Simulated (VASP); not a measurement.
Energy against volume of NbN (rock salt). Calculation: RPBE GGA, VASP's PBE PAW potentials (set 64) (plane waves; VASP 6.6.1). Settings: 520 eV cut-off, 14×14×14 Γ-centred mesh, first-order Methfessel-Paxton smearing of 0.10 eV, potentials Nb_sv N.

| V (Å³/atom) | E (eV/atom) |
|---|---|
| 10.275 | -9.69651 |
| 10.603 | -9.72814 |
| 10.931 | -9.73843 |
| 11.259 | -9.73060 |

**Question.** Fit these four points and predict the energy of the run at 11.587 Å³/atom.

**Answer.** A cubic in V^(−2/3), the third-order Birch-Murnaghan form, passes through the four points with V0 = 10.94 Å³/atom and B0 = 293 GPa, and gives -9.7074 eV/atom there. The run gave -9.7074 eV/atom, +0.0 meV/atom from the fit; all five points give B0 = 293 GPa.

The compound is NbN in the rock salt structure, the cubic δ form, which competes with hexagonal ones. It was relaxed first.
